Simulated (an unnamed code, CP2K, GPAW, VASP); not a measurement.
# Code comparison for ZrCl3 (P6_3/mcm, 8 atoms in the cell)

Self-consistent single point, with no magnetic moments set.

```
ZrCl3
1.0
    6.53576     0.00000     0.00000
   -3.26788     5.66013     0.00000
    0.00000     0.00000     6.04864
Zr Cl
2 6
Direct
  0.00000   0.00000   0.50000
  0.00000   0.00000   0.00000
  0.68589   0.00000   0.75000
  0.31411   0.00000   0.25000
  0.68589   0.68589   0.25000
  0.31411   0.31411   0.75000
  0.00000   0.68589   0.75000
  0.00000   0.31411   0.25000
```

Shared settings, as the unnamed code writes them: kpoints.mp_grid.grid = 5 5 5; scf.occupations.method = gaussian; scf.occupations.width = 0.1 eV. Potentials and cutoffs stand in the table.

| code | model | pressure (GPa) | largest force (eV/Å) | gap on the mesh (eV) | cutoff |
|---|---|---|---|---|---|
| unnamed code | PBEsol, PAW files made with PBE | -1.35 | 0.312 | 0.496 | default |
| VASP | PBEsol, VASP's PBE PAW potentials (set 64) | -1.74 | 0.277 | – | 300 eV |
| GPAW | PBEsol, GPAW PAW datasets PBEsol (made by gpaw-setup) | -1.76 | 0.346 | 0.480 | 550 eV |
| CP2K | PBEsol, GPW, DZVP-MOLOPT-SR-GTH basis, GTH-PBE potentials (GTH_POTENTIALS) | -1.58 | 0.252 | 0.543 | grid 500 Ry |

A dash marks a value that a program does not give, or that is left out as unsure.

No gap is tabulated for VASP: it is not read from that output, or partly filled or unconverged empty levels leave it unsure.

The gaps on the mesh are not real band gaps. The 5 5 5 mesh has no points on the zone face at kz = 1/2, where the 6_3 screw axis joins the bands in pairs. With 66 electrons and no spin polarisation, an odd number of bands is filled, so this structure is a metal at this level. The gap column only compares levels at the same k-points.

The spread over the programs that give each value: pressure within 0.41 GPa; largest force within 0.094 eV/Å; gap on the mesh within 0.063 eV.

CP2K uses small atom-centred bases, whose incompleteness enters pressures, forces and empty levels differently from a plane-wave cutoff. The unnamed code's pressure is given at a fixed set of plane waves, as the other plane-wave codes print theirs.

VASP's run is marked for a possible Pulay error in its stress at this cutoff; no cutoff test was made.

The starting cell comes from a database of computed structures (which also holds hypothetical and non-ambient phases and stackings), without a prior relaxation at this level.

Left out of this page: SIESTA (not drawn, or without a comparable value).

Keys are those of the unnamed code.
